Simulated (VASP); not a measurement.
# Li (Im-3m) in VASP: further runs

One crystal, Li, is run at these levels: LDA; tasks: single point.

Program: VASP 6.6.1. These are calculated values, not measurements. Logs are shortened: lines on timing, memory, paths and dates and some standing lists are left out, and cuts for length are marked.

**1. The structure**

Symmetry: Im-3m, No. 229, cubic system. The conventional cell has a = 3.363 Å, b = 3.363 Å, c = 3.363 Å, α = 90.00°, β = 90.00°, γ = 90.00°. Around Li (site symmetry m-3m) lie 8 Li at 2.91 Å.

**2. Single point, LDA**

File INCAR:

```
SYSTEM = Li
  PREC = Accurate
  ENCUT = 520
  EDIFF = 1E-6
  ISMEAR = 1
  SIGMA = 0.01
  LREAL = .FALSE.
  LASPH = .TRUE.
  NELM = 60
  ALGO = Normal
  ISIF = 2
  LWAVE = .FALSE.
  LCHARG = .FALSE.
  GGA = CA
  NBANDS = 8
```

File KPOINTS:

```
Automatic mesh
0
G
  13 13 13
  0 0 0
```

File POSCAR:

```
Li
1.0
   -1.6816320888      1.6816320888      1.6816320888
    1.6816320888     -1.6816320888      1.6816320888
    1.6816320888      1.6816320888     -1.6816320888
Li
1
Direct
    0.0000000000      0.0000000000      0.0000000000
```

Potentials or basis: VASP PAW LDA potentials, release 64 (Li_sv).

Run with:

```sh
$ cat potpaw_LDA.64/Li_sv/POTCAR > POTCAR
$ mpirun -np 1 vasp_std > vasp.out
```

OUTCAR:

```text
SYSTEM = Li
   PREC = Accurate
   ENCUT = 520
   EDIFF = 1E-6
   ISMEAR = 1
   LREAL = .FALSE.
   LASPH = .TRUE.
   NELM = 60
   ISIF = 2
   GGA = CA

 ion  position               nearest neighbor table
   1  0.000  0.000  0.000-

  LATTYP: Found a body centered cubic cell.
 ALAT       =     3.3632641776

  Lattice vectors:

 A1 = (  -1.6816320888,   1.6816320888,   1.6816320888)
 A2 = (   1.6816320888,  -1.6816320888,   1.6816320888)
 A3 = (   1.6816320888,   1.6816320888,  -1.6816320888)

Analysis of symmetry for initial positions (statically):
=====================================================================
 Subroutine PRICEL returns:
 Original cell was already a primitive cell.

 Routine SETGRP: Setting up the symmetry group for a
 body centered cubic supercell.

 Subroutine GETGRP returns: Found 48 space group operations
 (whereof 48 operations were pure point group operations)
 out of a pool of 48 trial point group operations.

The static configuration has the point symmetry O_h .

Analysis of symmetry for dynamics (positions and initial velocities):
=====================================================================
 Subroutine PRICEL returns:
 Original cell was already a primitive cell.

 Routine SETGRP: Setting up the symmetry group for a
 body centered cubic supercell.

 Subroutine GETGRP returns: Found 48 space group operations
 (whereof 48 operations were pure point group operations)
 out of a pool of 48 trial point group operations.

The dynamic configuration has the point symmetry O_h .

 Subroutine INISYM returns: Found 48 space group operations
 (whereof 48 operations are pure point group operations),
 and found     1 'primitive' translations

----------------------------------------------------------------------------------------

                                     Primitive cell

  volume of cell :      19.0219

  direct lattice vectors                    reciprocal lattice vectors
    -1.681632089  1.681632089  1.681632089     0.000000000  0.297330197  0.297330197
     1.681632089 -1.681632089  1.681632089     0.297330197  0.000000000  0.297330197
     1.681632089  1.681632089 -1.681632089     0.297330197  0.297330197  0.000000000

  length of vectors
     2.912672217  2.912672217  2.912672217     0.420488397  0.420488397  0.420488397

  position of ions in fractional coordinates (direct lattice)
     0.000000000  0.000000000  0.000000000

[... 73 lines left out ...]
   ENCUT  =  520.0 eV  38.22 Ry    6.18 a.u.   5.42  5.42  5.42*2*pi/ulx,y,z
   NELM   =     60;   NELMIN=  2; NELMDL= -5     # of ELM steps
   EDIFF  = 0.1E-05   stopping-criterion for ELM
   LREAL  =      F    real-space projection
   EDIFFG = 0.1E-04   stopping-criterion for IOM
   NSW    =      0    number of steps for IOM
   IBRION =     -1    ionic relax: 0-MD 1-quasi-New 2-CG
   NFREE  =      0    steps in history (QN), initial steepest desc. (CG)
   ISIF   =      2    stress and relaxation
   ISYM   =      2    0-nonsym 1-usesym 2-fastsym
   POTIM  = 0.5000    time-step for ionic-motion
   TEBEG  =    0.0;   TEEND  =   0.0 temperature during run
   PSTRESS=    0.0 pullay stress
   NELECT =       3.0000    total number of electrons
   NUPDOWN=      -1.0000    fix difference up-down
   EMIN   =  10.00;   EMAX   =-10.00  energy-range for DOS
   EFERMI =   0.00;   METHOD = LEGACY
   ISMEAR =     1;   SIGMA  =   0.01  broadening in eV -4-tet -1-fermi 0-gaus
   EFERMI_NEDOS =   21; number of points for ismear=-14 and -15
   IALGO  =     38    algorithm
   IMIX   =      4    mixing-type and parameters
     AMIX     =   0.40;   BMIX     =  1.00
     AMIX_MAG =   1.60;   BMIX_MAG =  1.00
  volume/ion in A,a.u.               =      19.02       128.37
  Fermi-wavevector in a.u.,A,eV,Ry     =   0.884500  1.671462 10.644374  0.782339
  Thomas-Fermi vector in A             =   2.005408
   LORBIT       =      0    0 simple, 1 ext, 2 COOP (PROOUT), +10 PAW based schemes
   GGA     = CA    functional components
   LHFCALC =     F    Hartree Fock is set to
   AEXX    =    0.0000 exact exchange contribution
   IVDW    =     0    specifies the selected vdW correction
   LEPSILON=     F    determine dielectric tensor
   LRPA    =     F    only Hartree local field effects (RPA)
 non-spin polarized calculation
 Methfessel and Paxton  Order N= 1 SIGMA  =   0.01
  energy-cutoff  :      520.00
  volume of cell :       19.02
 maximum number of plane-waves:       533
 NGX is ok and might be reduce to    24
   NGX = 11   NGY = 11   NGZ = 11

 number of electron       3.0000006 magnetization

 Free energy of the ion-electron system (eV)
  ---------------------------------------------------
  ext. energy  EPLUGINS =         0.00000000
  ---------------------------------------------------
  free energy    TOTEN  =        -2.04565451 eV

  energy without entropy =       -2.04564427  energy(sigma->0) =       -2.04565109

 E-fermi :   0.8149     XC(G=0):  -7.3063

 val. band max:        0.8091292061   @ k =  -0.3846   0.4615   0.0769
 cond. band min:       0.8318781055   @ k =   0.4615   0.0000   0.0000
 fundamental gap:      0.0227488994
 Fermi energy:         0.8149314977

 k-point     1 :       0.0000    0.0000    0.0000
  band No.  band energies     occupation
      1     -44.7419      2.00000
      2      -2.7877      2.00000
      3      15.7935      0.00000
      4      15.7935      0.00000
      5      15.7935      0.00000
      6      20.9537      0.00000
      7      20.9537      0.00000
      8      20.9537      0.00000
[... 243 lines left out ...]
 k-point    24 :       0.2308    0.0769    0.0769
  band No.  band energies     occupation
      1     -44.7216      2.00000
      2      -0.7660      2.00000
      3       8.1188      0.00000
      4      11.1446      0.00000
      5      11.6706      0.00000
      6      18.7349      0.00000
      7      19.4208      0.00000
      8      22.6142      0.00000

 [... further k-points ...]
[... 5 lines left out ...]
  --------------------------------------------------------------------------------------
  -------------------------------------------------------------------------------------
  Total       -0.0169147     -0.0169147     -0.0169147      0.0000000      0.0000000      0.0000000
  in kB       -1.4246913     -1.4246913     -1.4246913      0.0000000      0.0000000      0.0000000
  external PRESSURE =      -1.4246913 kB  Pullay stress =       0.0000000 kB

 VOLUME and BASIS-vectors are now :
 -----------------------------------------------------------------------------
  energy-cutoff  :      520.00
  volume of cell :       19.02
      direct lattice vectors                 reciprocal lattice vectors
    -1.681632089  1.681632089  1.681632089     0.000000000  0.297330197  0.297330197
     1.681632089 -1.681632089  1.681632089     0.297330197  0.000000000  0.297330197
     1.681632089  1.681632089 -1.681632089     0.297330197  0.297330197  0.000000000

 POSITION                                       TOTAL-FORCE (eV/Angst)
 -----------------------------------------------------------------------------------
      0.00000      0.00000      0.00000         0.000000      0.000000      0.000000
 -----------------------------------------------------------------------------------
    total drift:                                0.000000      0.000000     -0.000000

  FREE ENERGIE OF THE ION-ELECTRON SYSTEM (eV)
  ---------------------------------------------------
  free  energy   TOTEN  =        -2.0456545086 eV

  energy  without entropy=       -2.0456442669  energy(sigma->0) =       -2.04565109
```

stdout:

```text
POSCAR found type information on POSCAR Li
 POSCAR found :  1 types and       1 ions
 scaLAPACK will be used
 LDA part: xc-table for (Slater(with rela. corr.)+CA(PZ))
 , standard interpolation
 POSCAR, INCAR and KPOINTS ok, starting setup
 FFT: planning ... GRIDC
 FFT: planning ... GRID_SOFT
 FFT: planning ... GRID
 WAVECAR not read
 entering main loop
```

It took 5.3 s on 1 thread of Intel Xeon Platinum 8259CL at 2.50GHz (Skylake/Cascade Lake), shared host; peak memory 0.12 GiB.

What came out:

| Item | Value |
| --- | --- |
| Free energy | -2.0457 eV |
| Band gap on the k mesh | none (metal or under the smearing width) |

Caveat: the cutoff is under 1.25 times the usual one of these potentials, so pressure, stress and relaxed cells hold a basis-set (Pulay) error.

**3. Single point, LDA**

File INCAR:

```
  PREC = Accurate
  ENCUT = 520
  EDIFF = 1E-6
  ISMEAR = 1
  SIGMA = 0.03
  LREAL = False
  LASPH = True
  NELM = 80
  ALGO = Normal
  ISIF = 2
  LWAVE = False
  LCHARG = False
  NBANDS = 8
```

File KPOINTS:

```
Automatic mesh
0
Gamma
  13 13 13
```

POSCAR is that of step 2.

Potentials or basis: VASP PAW LDA potentials, release 64 (Li_sv).

Run with:

```sh
$ cat potpaw_LDA.64/Li_sv/POTCAR > POTCAR
$ mpirun -np 1 vasp_std > vasp.out
```

Wall time 5.5 s (1 thread of Intel Xeon Platinum 8259CL at 2.50GHz (Skylake/Cascade Lake), shared host); peak memory 0.12 GiB.

Results (log left out):

```yaml
Free_energy: -2.0457 eV
Band_gap_on_the_k_mesh: none (metal or under the smearing width)
```

Levels at points of the mesh, in eV from the Fermi level:
```csv
k point,band 1,band 2,band 3,band 4,band 5,band 6
"(0.00, 0.00, 0.00)",-45.56,-3.61,14.97,14.97,14.97,20.13
```

Caveat: the cutoff is under 1.25 times the usual one of these potentials, so pressure, stress and relaxed cells hold a basis-set (Pulay) error.

(Continued in part 2 of 2.)
